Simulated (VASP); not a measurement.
Calculation: PBE GGA, VASP's PBE PAW potentials (set 64) (plane waves; VASP).

VASP input:

INCAR:
```
! general
SYSTEM   =  Cu3Au(111) slab
PREC     =  Normal
ENCUT    =  400
LREAL    =  Auto
LASPH    =  .True.

! electronic loop
EDIFF    =  1E-5
NELM     =  100
NELMIN   =  4
ALGO     =  Normal
LMAXMIX  =  6

! smearing
ISMEAR   =  1
SIGMA    =  0.1

! functional
GGA      =  PE

! ions
IBRION   =  2
NSW      =  50
ISIF     =  2
EDIFFG   =  -0.03

! output
LWAVE    =  .True.
LCHARG   =  .False.

! other
LDIPOL   =  .True.
IDIPOL   =  3
DIPOL    =  0.5 0.5 0.5
```

### KPOINTS
```
kpoints
0
Gamma
  6 6 1
```

**POSCAR**
```
Cu3Au(111) slab
1
    5.3459400010     0.0000000000     0.0000000000
   -2.6729694965     4.6297194549     0.0000000000
    0.0000000000     0.0000000000    26.0329558012
Cu Au
15 5
Direct
  0.8333330000   0.1666670000   0.3323300000
  0.8333330000   0.6666670000   0.3323300000
  0.3333330000   0.1666670000   0.3323300000
  0.1666670000   0.8333330000   0.4161650000
  0.1666670000   0.3333330000   0.4161650000
  0.6666670000   0.8333330000   0.4161650000
  0.5000000000   0.5000000000   0.5000000000
  0.5000000000   0.0000000000   0.5000000000
  0.0000000000   0.5000000000   0.5000000000
  0.8333330000   0.1666670000   0.5838350000
  0.8333330000   0.6666670000   0.5838350000
  0.3333330000   0.1666670000   0.5838350000
  0.1666670000   0.8333330000   0.6676700000
  0.1666670000   0.3333330000   0.6676700000
  0.6666670000   0.8333330000   0.6676700000
  0.3333330000   0.6666670000   0.3323300000
  0.6666670000   0.3333330000   0.4161650000
  0.0000000000   0.0000000000   0.5000000000
  0.3333330000   0.6666670000   0.5838350000
  0.6666670000   0.3333330000   0.6676700000
```

POTCAR, in this order: Cu Au (PBE.64 set). Program: vasp_std.

Unless said otherwise, spin-orbit coupling is left out, though it shifts the bands of the heavy elements here.

### Question
Predict the energy per atom (σ→0), band gap (on the k-mesh).

### Answer

```json
{
 "energy per atom (σ→0)": "-3.475 eV/atom",
 "band gap (on the k-mesh)": "none (metal, semimetal or under 0.01 eV)"
}
```

**OSZICAR**
```
...
DAV:   4    -0.695083550121E+02    0.91286E-06   -0.53246E-05  1704   0.725E-02
   6 F= -.69508355E+02 E0= -.69507244E+02  d E =-.102083E-01
       N       E                     dE             d eps       ncg     rms          rms(c)
DAV:   1    -0.695083651362E+02   -0.92113E-05   -0.58370E-01  1928   0.216E+00    0.556E-02
DAV:   2    -0.695092751895E+02   -0.91005E-03   -0.96256E-03  2776   0.604E-01    0.664E-02
DAV:   3    -0.695092441048E+02    0.31085E-04   -0.33417E-04  2004   0.337E-01    0.385E-02
DAV:   4    -0.695092381175E+02    0.59873E-05   -0.67310E-05  1820   0.180E-01
   7 F= -.69509238E+02 E0= -.69508144E+02  d E =-.883105E-03
```

The cell is a thin slab with vacuum, built from Cu3Au (L1_2): (111) face.
